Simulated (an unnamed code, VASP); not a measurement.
# InBi (buckled honeycomb sheet of InBi): VASP beside the unnamed code, part 2 of 2

One calculation is typed for both programs; each brings its own data sets. How far apart do they land? Of the first pair: The structure shown is the end of the unnamed-code relaxation below.

VASP 6.6.1 and the unnamed code.

So far: Set-up; the unnamed code: relaxation, PBE; VASP: single point, PBE, cell relaxed in part, pair 1.

**3. VASP: single point, PBE, cell relaxed in part, pair 1 (continued)**

Level of this step: VASP Kohn-Sham DFT of a periodic cell, PBE, VASP PAW PBE potentials, recommended; plane waves and PAW (In_d, Bi_d) (VASP).

Numbers of over 12 decimals in the logs are rounded to 6 here.

Parts of OUTCAR (step 3):

```text
 ion  position               nearest neighbor table
   1  0.333  0.667  0.531-   2 2.91   2 2.91   2 2.91
   2  0.667  0.333  0.469-   1 2.91   1 2.91   1 2.91

----------------------------------------------------------------------------------------

  volume of cell :     272.9007

  direct lattice vectors                    reciprocal lattice vectors
     4.813572994 -0.000000283  0.000000000     0.207745896  0.119942133  0.000000000
    -2.406786252  4.168676637  0.000000000     0.000000014  0.239884290  0.000000000
     0.000000000  0.000000000 13.600000000     0.000000000  0.000000000  0.073529412

 Following reciprocal coordinates:
            Coordinates               Weight
  0.000000  0.000000  0.000000      1.000000
  0.166667  0.000000  0.000000      6.000000
  0.333333  0.000000  0.000000      6.000000
  0.500000 -0.000000  0.000000      3.000000
  0.166667  0.166667  0.000000      6.000000
  0.333333  0.166667  0.000000     12.000000
  0.333333  0.333333  0.000000      2.000000
   k-points           NKPTS =      7   k-points in BZ     NKDIM =      7   number of bands    NBANDS=     21
   number of dos      NEDOS =    301   number of ions     NIONS =      2
   total plane-waves  NPLWV = 139968
   dimension x,y,z NGX =    36 NGY =   36 NGZ =  108
   dimension x,y,z NGXF=    72 NGYF=   72 NGZF=  216
   ions per type =               1   1
   NGX,Y,Z   is equivalent  to a cutoff of  12.43, 12.43, 13.20 a.u.
   NGXF,Y,Z  is equivalent  to a cutoff of  24.87, 24.87, 26.40 a.u.
 SYSTEM =  unknown system
   PREC   = accura    normal or accurate (medium, high low for compatibility)
   ISTART =      0    job   : 0-new  1-cont  2-samecut
   ICHARG =      2    charge: 1-file 2-atom 10-const
   ISPIN  =      1    spin polarized calculation?
   LNONCOLLINEAR =      F non collinear calculations
   LSORBIT =      F    spin-orbit coupling
   LASPH  =      T    aspherical Exc in radial PAW
   ENCUT  =  520.0 eV  38.22 Ry    6.18 a.u.   8.95  8.95 25.29*2*pi/ulx,y,z
   NELM   =     60;   NELMIN=  2; NELMDL= -5     # of ELM steps
[...]
ISIF   =      2    stress and relaxation
   ISYM   =      2    0-nonsym 1-usesym 2-fastsym
   POTIM  = 0.5000    time-step for ionic-motion
   TEBEG  =    0.0;   TEEND  =   0.0 temperature during run
   PSTRESS=    0.0 pullay stress
   NELECT =      28.0000    total number of electrons
   NUPDOWN=      -1.0000    fix difference up-down
   EMIN   =  10.00;   EMAX   =-10.00  energy-range for DOS
   EFERMI =   0.00;   METHOD = LEGACY
   ISMEAR =    -1;   SIGMA  =   0.05  broadening in eV -4-tet -1-fermi 0-gaus
   EFERMI_NEDOS =   21; number of points for ismear=-14 and -15
   IALGO  =     38    algorithm
   IMIX   =      4    mixing-type and parameters
     AMIX     =   0.40;   BMIX     =  1.00
     AMIX_MAG =   1.60;   BMIX_MAG =  1.00
  volume/ion in A,a.u.               =     136.45       920.81
  Fermi-wavevector in a.u.,A,eV,Ry     =   0.766407  1.448299  7.991779  0.587379
  Thomas-Fermi vector in A             =   1.866739
   LORBIT       =      0    0 simple, 1 ext, 2 COOP (PROOUT), +10 PAW based schemes
   GGA     = PE    functional components
   LHFCALC =     F    Hartree Fock is set to
   AEXX    =    0.0000 exact exchange contribution
   IVDW    =     0    specifies the selected vdW correction
   LEPSILON=     F    determine dielectric tensor
   LRPA    =     F    only Hartree local field effects (RPA)
 non-spin polarized calculation
  energy-cutoff  :      520.00
  volume of cell :      272.90
 maximum number of plane-waves:      7385
 NGX is ok and might be reduce to    36
   NGX = 17   NGY = 17   NGZ = 51

 number of electron      27.9999991 magnetization

 Free energy of the ion-electron system (eV)
  ---------------------------------------------------
  PAW double counting   =      3515.69259335    -3478.77356250
  entropy T*S    EENTRO =        -0.00374638
  ext. energy  EPLUGINS =         0.00000000
  ---------------------------------------------------
  free energy    TOTEN  =        -5.78501001 eV

  energy without entropy =       -5.78126364  energy(sigma->0) =       -5.78313682

 E-fermi :  -1.9252

 val. band max:       -2.0236059589   @ k =   0.0000   0.0000   0.0000
 cond. band min:      -1.8705002139   @ k =   0.0000   0.0000   0.0000
 fundamental gap:      0.1531057451
 Fermi energy:        -1.9252276533

 k-point     1 :       0.0000    0.0000    0.0000
  band No.  band energies     occupation
      1     -23.9783      2.00000
      2     -23.9783      2.00000
      3     -23.9464      2.00000
      4     -23.9396      2.00000
      5     -23.9396      2.00000
      6     -16.3614      2.00000
      7     -16.2914      2.00000
      8     -16.2914      2.00000
      9     -16.2097      2.00000
     10     -16.2097      2.00000
     11     -12.5342      2.00000
     12      -4.9852      2.00000
     13      -2.0236      1.75470
     14      -2.0236      1.75470
     15      -1.8705      0.50153
     16       0.5508      0.00000
     17       1.9174      0.00000
     18       1.9174      0.00000
     19       2.3368      0.00000
     20       2.7166      0.00000
     21       3.7590      0.00000

 k-point     2 :       0.1667    0.0000    0.0000
  band No.  band energies     occupation
      1     -23.9788      2.00000
      2     -23.9776      2.00000
      3     -23.9459      2.00000
      4     -23.9399      2.00000
      5     -23.9393      2.00000
      6     -16.3574      2.00000
      7     -16.2979      2.00000
      8     -16.2921      2.00000
      9     -16.2143      2.00000
     10     -16.2043      2.00000
     11     -12.3923      2.00000
     12      -5.4161      2.00000
     13      -3.0609      2.00000
     14      -2.3711      1.99973
     15      -0.5753      0.00000
     16       0.6042      0.00000
     17       1.6351      0.00000
     18       2.5430      0.00000
     19       2.5784      0.00000
     20       2.9201      0.00000
     21       3.8460      0.00000

 k-point     3 :       0.3333    0.0000    0.0000
  band No.  band energies     occupation
      1     -23.9798      2.00000
      2     -23.9762      2.00000
      3     -23.9449      2.00000
      4     -23.9403      2.00000
      5     -23.9387      2.00000
      6     -16.3495      2.00000
      7     -16.3107      2.00000
      8     -16.2934      2.00000
      9     -16.2233      2.00000
     10     -16.1934      2.00000
     11     -12.0629      2.00000
     12      -6.4551      2.00000
     13      -3.0050      2.00000
     14      -2.8939      2.00000
     15      -0.6460      0.00000
     16       0.2961      0.00000
     17       2.2782      0.00000
     18       3.4034      0.00000
     19       3.6062      0.00000
     20       3.6598      0.00000
     21       4.3621      0.00000

------------------------ aborting loop because EDIFF is reached ----------------------------------------

  FORCE on cell =-STRESS in cart. coord.  units (eV):
  Direction    XX          YY          ZZ          XY          YZ          ZX
  --------------------------------------------------------------------------------------
  augment   291.33855   291.33853   292.37401    -0.00001    -0.00000     0.00000
  -------------------------------------------------------------------------------------
  Total       -0.0231354     -0.0231354     -0.0297832     -0.0000000     -0.0000000      0.0000000
  in kB       -0.1358262     -0.1358262     -0.1748545     -0.0000000     -0.0000000      0.0000000
  external PRESSURE =      -0.1488356 kB  Pullay stress =       0.0000000 kB

 VOLUME and BASIS-vectors are now :
 -----------------------------------------------------------------------------
  energy-cutoff  :      520.00
  volume of cell :      272.90
      direct lattice vectors                 reciprocal lattice vectors
     4.813572994 -0.000000283  0.000000000     0.207745896  0.119942133  0.000000000
    -2.406786252  4.168676637  0.000000000     0.000000014  0.239884290  0.000000000
     0.000000000  0.000000000 13.600000000     0.000000000  0.000000000  0.073529412

 POSITION                                       TOTAL-FORCE (eV/Angst)
 -----------------------------------------------------------------------------------
      0.00000      2.77912      7.22589         0.000000     -0.000000     -0.001163
      2.40679      1.38956      6.37411        -0.000000      0.000000      0.001163
 -----------------------------------------------------------------------------------
    total drift:                               -0.000000      0.000000      0.000236

  FREE ENERGIE OF THE ION-ELECTRON SYSTEM (eV)
  ---------------------------------------------------
  free  energy   TOTEN  =        -5.7850100134 eV

  energy  without entropy=       -5.7812636356  energy(sigma->0) =       -5.78313682

[... 4 further parts left out ...]
```

**4. Comparison**

Known differences besides the potentials themselves: the cutoff is 420 eV in the unnamed code and 520 eV in VASP; the unnamed code's pressure holds a Pulay correction, VASP's none. Total energies have different zeros and are not compared.

Both answers:

| quantity | unnamed code | VASP | difference |
| --- | --- | --- | --- |
| pressure (GPa) | 0.00 | -0.01 | +0.02 |
| gap on the k mesh (eV) | 0.159 | 0.153 | +0.006 |

A gap on the mesh is an upper bound, since the band edges may lie between its points; neither run holds spin-orbit coupling, which can move the band edges of a compound of Bi. Where the cell holds vacuum, a pressure given here is an average over it and none of the material.

**5. The unnamed code: relaxation, PBE**

The two programs are compared at the cell with which this relaxation starts, whose forces are those of its first step.

The structure compared here is the start of the unnamed-code relaxation; VASP solves that cell, so the two are compared at the walk's first step.

This is the run of step 2 again, met here at its other cell.

**6. VASP: single point, PBE, start cell, pair 2**

The same cell, functional, mesh and smearing now go to VASP, with its own data sets.

File INCAR:

```
PREC     = Accurate       # precision mode
ENCUT    = 520            # plane-wave cutoff, eV
EDIFF    = 1E-6           # SCF threshold, eV
ISMEAR   = -1             # smearing method
SIGMA    = 0.05           # smearing width, eV
LREAL    = False          # projectors in reciprocal space
LASPH    = True           # aspherical terms in the spheres
NELM     = 60             # most SCF steps
ALGO     = Normal         # electronic algorithm
ISIF     = 2              # what is computed and relaxed
LWAVE    = False          # write WAVECAR
LCHARG   = False          # write CHGCAR
GGA      = PE             # functional
NBANDS   = 21             # bands
```

File POSCAR:

```
InBi
1.0
    4.8435259350     -0.0000002845      0.0000000000
   -2.4217627211      4.1946166458      0.0000000000
    0.0000000000      0.0000000000     13.6000000000
In Bi
1 1
Direct
    0.3333333333      0.6666666667      0.5307574926
    0.6666666667      0.3333333333      0.4692425074
```

File KPOINTS:

```
regular mesh
0
Gamma
  6 6 1
```

PAW data sets: In_d and Bi_d (PBE family, release 64).

Started as:

```
> mpirun -np 1 vasp_std > vasp.out
```

The program printed:

```text
[... set-up lines as in an earlier step ...]
 entering main loop
N       E                     dE             d eps       ncg     rms          rms(c)
DAV:   1     0.228319326584E+03    0.22832E+03   -0.12383E+04   326   0.107E+03
DAV:   2     0.121193939567E+02   -0.21620E+03   -0.21232E+03   322   0.297E+02
DAV:   3    -0.537104610297E+01   -0.17490E+02   -0.17443E+02   380   0.114E+02
DAV:   4    -0.591093239675E+01   -0.53989E+00   -0.53970E+00   346   0.240E+01
[...]
DAV:  17    -0.578351932117E+01   -0.16464E-04   -0.59190E-07   253   0.299E-03    0.617E-04
DAV:  18    -0.578352325065E+01   -0.39295E-05   -0.17471E-07   268   0.222E-03    0.321E-04
DAV:  19    -0.578352384728E+01   -0.59663E-06   -0.32405E-08   258   0.129E-03
   1 F= -.57835238E+01 E0= -.57813355E+01  d E =-.437660E-02
```

From OUTCAR (step 6):

```text
 POSITION                                       TOTAL-FORCE (eV/Angst)
 -----------------------------------------------------------------------------------
      0.00000      2.79641      7.21830         0.000000     -0.000000     -0.004226
      2.42176      1.39821      6.38170        -0.000000      0.000000      0.004226
 -----------------------------------------------------------------------------------
    total drift:                               -0.000000      0.000000     -0.000054

  FREE ENERGIE OF THE ION-ELECTRON SYSTEM (eV)
  ---------------------------------------------------
  free  energy   TOTEN  =        -5.7835238473 eV

  energy  without entropy=       -5.7791472439  energy(sigma->0) =       -5.78133555

[... 1 further part left out ...]
[key lines of the parts left out:]
E-fermi :  -2.0115
```

**7. Differences**

Where the cell holds vacuum, a pressure given here is an average over it and none of the material.

**8. Results**

| Property | Result |
| --- | --- |
| difference in gap on the k mesh (single point, PBE, cell relaxed in part, pair 1) | 0.0059 eV |
| r.m.s. force difference (single point, PBE, start cell, pair 2) | 0.19 meV/Å |

**Reading.** The difference in gap on the k mesh is 0.0059 eV (single point, PBE, cell relaxed in part, pair 1), within the 0.08 eV picked in this series as the mark of a large difference. Such differences can come from data sets, numerical settings and the points named under the comparisons, not from the functional's error against experiment.

[Lines on the potential files, build, host, timing and source positions are cut from VASP's logs without a mark.]

[Logs are printed without paths, hosts, clocks, repeated set-up lines and the standing remarks that a program may print on its own settings, such as how far it seeks lower states.]

[Hosts, paths, dates, database ids (printed as entryN), source tags and the programs' standing remarks are cut or masked in the printed files.]

[VASP runs that did not converge can be left out without a line of their own.]
